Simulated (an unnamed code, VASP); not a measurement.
# H45C94S6N9O12F18 in two plane-wave programs, part 2 of 2

Aim: how closely do two programs agree when they are given the same cell, functional and k mesh? The cell is taken from a series of runs on this material, whose earlier steps may have relaxed, scaled, displaced or heated it; both programs get it as it stands.

VASP 6.6.1 and the unnamed code.

So far: The starting structure; the unnamed code: single point, PBE with D3(BJ).

## Step 3: VASP: single point, PBE with D3(BJ)

Level of this step: PBE with D3(BJ); plane waves and PAW (C, N, H, S, O, F) (VASP).

The same cell, functional, mesh and smearing now go to VASP, with its own data sets.

Lines of VASP's logs that name or quote its potential files are left out.

Input file INCAR:

```
SYSTEM = H45C94S6N9O12F18
PREC = Accurate
ENCUT = 600
EDIFF = 1E-06
NELM = 120
ISMEAR = -1
SIGMA = 0.05
LREAL = Auto
ALGO = Normal
GGA = PE
IVDW = 12
NBANDS = 478
LORBIT = 11
LWAVE = .FALSE.
LCHARG = .FALSE.
ISIF = 2
LASPH = .TRUE.
GGA_COMPAT = .FALSE.
EFERMI = MIDGAP
```

Input file POSCAR:

```
H45C94S6N9O12F18
1.0
    9.8400000000      0.0000000000      0.0000000000
    0.0000000000      8.5216900000      0.0000000000
    0.0000000000      0.0000000000     23.9792200000
C N H S O F
94 9 45 6 12 18
Direct
    0.0000000000      0.0000000000      0.0000000000
    0.1250000000      0.0833300000      0.0000000000
    0.1250000000      0.2500000000      0.0000000000
    0.0000000000      0.3333400000      0.0000000000
    0.0000000000      0.5000000000      0.0000000000
    0.1250000000      0.5833400000      0.0000000000
    0.1250000000      0.7500000000      0.0000000000
    0.0000000000      0.8333300000      0.0000000000
    0.2500000000      0.0000000000      0.0000000000
    0.3750000000      0.0833300000      0.0000000000
    0.3750000000      0.2500000000      0.0000000000
    0.2500000000      0.3333400000      0.0000000000
    0.2500000000      0.5000000000      0.0000000000
    0.3750000000      0.5833400000      0.0000000000
    0.3750000000      0.7500000000      0.0000000000
    0.2500000000      0.8333300000      0.0000000000
    0.5000000000      0.0000000000      0.0000000000
    0.6250000000      0.0833300000      0.0000000000
    0.6250000000      0.2500000000      0.0000000000
    0.5000000000      0.3333400000      0.0000000000
    0.5000000000      0.5000000000      0.0000000000
    0.6250000000      0.5833400000      0.0000000000
    0.6250000000      0.7500000000      0.0000000000
    0.5000000000      0.8333300000      0.0000000000
    0.7500000000      0.0000000000      0.0000000000
    0.8750000000      0.0833300000      0.0000000000
    0.8750000000      0.2500000000      0.0000000000
    0.7500000000      0.3333400000      0.0000000000
    0.7500000000      0.5000000000      0.0000000000
    0.8750000000      0.5833400000      0.0000000000
[... 148 atom lines left out ...]
    0.8515200000      0.0696500000      0.6269400000
    0.0441000000      0.0834000000      0.5847900000
    0.8598600000      0.1574200000      0.5393300000
    0.7062800000      0.6391000000      0.4662000000
    0.8248600000      0.4284000000      0.4599500000
    0.7827900000      0.5175200000      0.5409200000
```

Input file KPOINTS:

```
Automatic mesh
0
Gamma
2 2 1
0 0 0
```

PAW data sets: C, N, H, S, O and F (PBE family, release 64).

Command:

```bash
$ export OMP_NUM_THREADS=3
$ mpirun -np 1 vasp_std
```

Numbers of over 12 decimals in the logs are rounded to 6 here.

Log:

```text
[banner, memory and clock lines left out]
running    1 mpi-ranks, on    1 nodes
[...]
Offloading initialized ...    1 GPUs detected
[...]
LDA part: xc-table for (Slater+PW92), standard interpolation
 POSCAR, INCAR and KPOINTS ok, starting setup
[...]
entering main loop
       N       E                     dE             d eps       ncg     rms          rms(c)
DAV:   1     0.456881197139E+04    0.45688E+04   -0.37715E+05  3824   0.149E+03
DAV:   2    -0.886164093093E+03   -0.54550E+04   -0.52111E+04  4656   0.329E+02
DAV:   3    -0.136081915355E+04   -0.47466E+03   -0.46971E+03  4560   0.979E+01
DAV:   4    -0.137168873264E+04   -0.10870E+02   -0.10819E+02  4744   0.157E+01
[...]
DAV:  19    -0.126559125631E+04    0.24638E-05   -0.37586E-05  4600   0.111E-02    0.406E-03
DAV:  20    -0.126559125510E+04    0.12104E-05   -0.27793E-06  3912   0.423E-03    0.200E-03
DAV:  21    -0.126559125480E+04    0.29608E-06   -0.96882E-07  3280   0.211E-03
   1 F= -.12818123E+04 E0= -.12818122E+04  d E =-.167834E-03
```

Hardware: 1 × NVIDIA H100 80GB HBM3 (shared with other runs) with 1 MPI rank × 3 threads of AMD EPYC 7R13 (Zen 3), shared host.

OUTCAR, selected parts (step 3):

```text
  FREE ENERGIE OF THE ION-ELECTRON SYSTEM (eV)
  ---------------------------------------------------
  free  energy   TOTEN  =     -1281.8122757264 eV

  energy  without entropy=    -1281.8121078921  energy(sigma->0) =    -1281.81219181
```

The run ends at a pressure of 2.86 GPa, with forces up to 5.1 eV/Å.

## Step 4: Comparison

Known differences besides the potentials themselves: the cutoff is 420 eV in the unnamed code and 600 eV in VASP (PREC = Accurate, projectors in real space). Total energies have different zeros and are not compared.

Compared:

| quantity | unnamed code | VASP | difference |
| --- | --- | --- | --- |
| pressure (GPa) | 2.96 | 2.86 | +0.09 |
| gap on the k mesh (eV) | 0.863 | 0.862 | 0.000 |

Forces on 10 of the 184 atoms, those with the largest forces and the largest differences (eV/Å; atoms numbered as in POSCAR):

| atom | unnamed code x, y, z | VASP x, y, z |
| --- | --- | --- |
| C77 | -1.001, 0.287, -4.225 | -0.998, 0.252, -4.149 |
| C79 | 0.257, -3.933, 1.387 | 0.255, -3.916, 1.373 |
| C91 | -0.732, 0.368, 0.298 | -0.980, 0.555, -0.094 |
| N99 | -1.165, 4.031, -1.935 | -1.175, 4.103, -1.940 |
| N100 | -0.639, -4.979, -0.504 | -0.610, -5.035, -0.500 |
| H137 | -2.806, 3.313, 1.920 | -2.806, 3.314, 1.920 |
| H145 | 2.030, -1.252, 3.213 | 2.030, -1.254, 3.211 |
| S149 | -1.824, -1.377, -3.109 | -2.090, -1.262, -2.966 |
| F174 | 0.701, -2.142, -0.055 | 0.952, -2.603, -0.096 |
| F175 | 0.408, 1.431, 0.407 | 0.711, 1.751, 0.615 |

The forces differ by 99 meV/Å r.m.s., which is 10.6 % of the r.m.s. force of 0.932 eV/Å (both taken over all components). A gap on the mesh is an upper bound, since the band edges may lie between its points.

## Step 5: Outcome

| Item | Value |
| --- | --- |
| r.m.s. force difference (single point, PBE with D3(BJ)) | 11 % of the r.m.s. force |

In words: The r.m.s. force difference is 11 % of the r.m.s. force (single point, PBE with D3(BJ)), beyond the 3 % picked in this series as the mark of a large difference. What causes the difference of the single point, PBE with D3(BJ) pair stays open here. How closely two codes agree says nothing of how well the functional describes the real material.

[Lines on the potential files, build, host, timing and source positions are cut from VASP's logs without a mark.]

[Logs are printed without paths, hosts, clocks, repeated set-up lines and the standing remarks that a program may print on its own settings, such as how far it seeks lower states.]

[Hosts, paths, dates, database ids (printed as entryN), source tags and the programs' standing remarks are cut or masked in the printed files.]

[VASP runs that did not converge can be left out without a line of their own.]
